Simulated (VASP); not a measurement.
Method: PW91 GGA, VASP's PBE PAW potentials (set 64) (plane waves; VASP).

Input for VASP

### POSCAR
```
HfS2
6.9212570
  0.2638050230  -0.4569236715   0.0000000000
  0.2638050230   0.4569236715   0.0000000000
  0.0000000000   0.0000000000   0.9999999822
Hf S
1 2
Cartesian
  0.0000000000   0.0000000000   0.0000000000
  0.2638050230   0.1523081951   0.2079918498
  0.2638050230  -0.1523081951   0.7920081324
```

File KPOINTS:
```
k-points along high-symmetry lines
10
Line-mode
Reciprocal
  0.000000   0.000000   0.000000 ! GAMMA
  0.500000   0.000000   0.000000 ! M

  0.500000   0.000000   0.000000 ! M
  0.333333   0.333333   0.000000 ! K

  0.333333   0.333333   0.000000 ! K
  0.000000   0.000000   0.000000 ! GAMMA

  0.000000   0.000000   0.000000 ! GAMMA
  0.000000   0.000000   0.500000 ! A

  0.000000   0.000000   0.500000 ! A
  0.500000   0.000000   0.500000 ! L

  0.500000   0.000000   0.500000 ! L
  0.333333   0.333333   0.500000 ! H

  0.333333   0.333333   0.500000 ! H
  0.000000   0.000000   0.500000 ! A

  0.500000   0.000000   0.500000 ! L
  0.500000   0.000000   0.000000 ! M

  0.333333   0.333333   0.500000 ! H
  0.333333   0.333333   0.000000 ! K
```

### INCAR
```
LCHARG = .FALSE.
ISMEAR = 0
ICHARG = 11
LREAL = .FALSE.   ! projection in real space or not
LMAXMIX = 6   ! l cut-off of mixed one-centre charges
LASPH = .TRUE.   ! aspherical one-centre terms
EDIFF = 1E-7   ! SCF stop (eV)
ALGO = Normal
LWAVE = .FALSE.
PREC = Accurate
SYSTEM = HfS2
GGA = 91
ENCUT = 520   ! plane-wave cut-off (eV)
SIGMA = 0.05
NELM = 100
LORBIT = 11
```

POTCAR, in this order: Hf_pv S (PBE.64 set). Program: vasp_std. Read from the step before: CHGCAR.

What VASP printed:

**OSZICAR**
```
       N       E                     dE             d eps       ncg     rms          rms(c)
DAV:   1     0.916744960471E+02    0.91674E+02   -0.11026E+04  2860   0.127E+03
DAV:   2    -0.164067815588E+02   -0.10808E+03   -0.10607E+03  3575   0.248E+02
DAV:   3    -0.222947285491E+02   -0.58879E+01   -0.58139E+01  3715   0.518E+01
DAV:   4    -0.223958085364E+02   -0.10108E+00   -0.10103E+00  3579   0.750E+00
DAV:   5    -0.223983301319E+02   -0.25216E-02   -0.25212E-02  3888   0.109E+00
DAV:   6    -0.223984268551E+02   -0.96723E-04   -0.96716E-04  3759   0.199E-01
DAV:   7    -0.223984303239E+02   -0.34689E-05   -0.34686E-05  3959   0.311E-02
DAV:   8    -0.223984304715E+02   -0.14761E-06   -0.14755E-06  3260   0.538E-03
DAV:   9    -0.223984304782E+02   -0.66723E-08   -0.66679E-08  3385   0.107E-03
   1 F= -.22398430E+02 E0= -.22398430E+02  d E =-.619866E-11
```

File OUTCAR:
```
 val. band max:        1.5606726570   @ k =   0.0000   0.0000   0.0000

 cond. band min:       2.8388331058   @ k =   0.5000   0.0000   0.5000



 k-point     1 :       0.0000    0.0000    0.0000
  band No.  band energies     occupation
      1     -28.9808      2.00000
      2     -28.8718      2.00000
      3     -28.8718      2.00000
      4     -11.1879      2.00000
      5      -9.7582      2.00000
      6      -2.5530      2.00000
      7      -1.0464      2.00000
      8      -1.0464      2.00000
      9       1.0629      2.00000
     10       1.5607      2.00000
     11       1.5607      2.00000
     12       3.6266      0.00000
     13       3.6266      0.00000
     14       4.2949      0.00000
     15       6.8531      0.00000

 k-point     2 :       0.0556    0.0000    0.0000
  band No.  band energies     occupation
      1     -28.9798      2.00000
      2     -28.8774      2.00000
      3     -28.8730      2.00000
      4     -11.1527      2.00000
      5      -9.7617      2.00000
      6      -2.5129      2.00000
      7      -1.1142      2.00000
      8      -1.0273      2.00000
      9       1.1228      2.00000
     10       1.3186      2.00000
     11       1.4669      2.00000
     12       3.6579      0.00000
     13       3.7432      0.00000
     14       4.3548      0.00000
     15       6.9684      0.00000

 k-point     3 :       0.1111    0.0000    0.0000
  band No.  band energies     occupation
      1     -28.9767      2.00000
      2     -28.8935      2.00000
      3     -28.8766      2.00000
      4     -11.0499      2.00000
      5      -9.7718      2.00000
      6      -2.3965      2.00000
      7      -1.2752      2.00000
      8      -0.9740      2.00000
      9       0.7473      2.00000
     10       1.2451      2.00000
     11       1.2492      2.00000
     12       3.6395      0.00000
     13       4.0292      0.00000
     14       4.5328      0.00000
     15       6.7446      0.00000

...
```

The density is held fixed in this step, so its total energy and stress have no physical meaning. Without a dispersion term in the relaxation, distances and binding between the weakly bound layers, chains or molecules are unreliable, and so is what depends on them. Unless said otherwise, spin-orbit coupling is left out, though it shifts the bands of the heavy elements here.

The compound is HfS2 in the 1T layered structure. It was relaxed first, which changed the volume by +20 %.
